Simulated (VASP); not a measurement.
VASP runs on NiSi2 (fluorite) share one base input (PBE GGA, plane waves, VASP's PBE PAW potentials (set 64)) and change the settings named in each case.

**KPOINTS**
```
Automatic mesh
0
Gamma
9 9 9
0 0 0
```

INCAR:
```
ALGO = Normal
EDIFF = 1E-6
ENCUT = 400
GGA = PE
ISIF = 2
ISMEAR = 1
LASPH = .True.
LCHARG = .False.
LMAXMIX = 4
LREAL = .False.
LWAVE = .False.
NELM = 100
PREC = Accurate
SIGMA = 0.1
SYSTEM = NiSi2
```

### POSCAR
```
NiSi2
2.7503790
  0.0000000000   0.9781313775   1.0000000000
  0.9865531260   0.0000000000   1.0000000000
  0.9865531260   0.9781313775   0.0000000000
Si Ni
2 1
Cart
  0.4932765630   0.4890656888   0.5000000000
  1.4798296889   1.4671970663   1.5000000000
  0.0243047228   0.0000000000  -0.0000000000
```

POTCAR, in this order: Si Ni (PBE.64 set). Program: vasp_std.

| change | E(σ→0) (eV/atom) | pressure (GPa) | largest force (eV/Å) | −TS (eV) |
|---|---|---|---|---|
| base run | -5.7832 | 1.30 | 0.635 | 0.0006 |
| SIGMA = 0.05 | -5.7831 | 1.31 | 0.635 | -0.0001 |
| ISMEAR = 0, SIGMA = 0.2 | -5.7830 | 1.08 | 0.634 | -0.0185 |
| ISMEAR = -1, SIGMA = 0.5 | (withheld) | (withheld) | (withheld) | (withheld) |
| ISMEAR = 0, SIGMA = 0.05 | -5.7831 | 1.28 | 0.635 | -0.0010 |
| ISMEAR = -1, SIGMA = 0.2 | -5.7833 | 1.02 | 0.630 | -0.1145 |
| ISMEAR = -1, SIGMA = 0.3 | -5.7821 | 1.36 | 0.623 | -0.2669 |
| ISMEAR = -5, SIGMA removed | -5.7828 | 0.42 | 0.638 | 0.0000 |
| ISMEAR = -4, SIGMA removed | -5.7666 | 0.49 | 0.631 | 0.0000 |

**Question.** Fill in the missing entries.

**Answer.** 
- ISMEAR = -1, SIGMA = 0.5, E(σ→0) (eV/atom): -5.7700
- ISMEAR = -1, SIGMA = 0.5, pressure (GPa): 3.05
- ISMEAR = -1, SIGMA = 0.5, largest force (eV/Å): 0.604
- ISMEAR = -1, SIGMA = 0.5, −TS (eV): -0.8481

Left out are runs that ran out of time, are held back, or changed the cell or the kind of run, fixed moments of cells without a moment, rows past the twelfth, gaps on odd meshes, pressures of charged cells and columns that move by less than the noise.

The compound is NiSi2 in the fluorite structure. The cell was not relaxed at this level, it is distorted from the ideal structure. The run is not spin-polarised, so no magnetic state was tried.
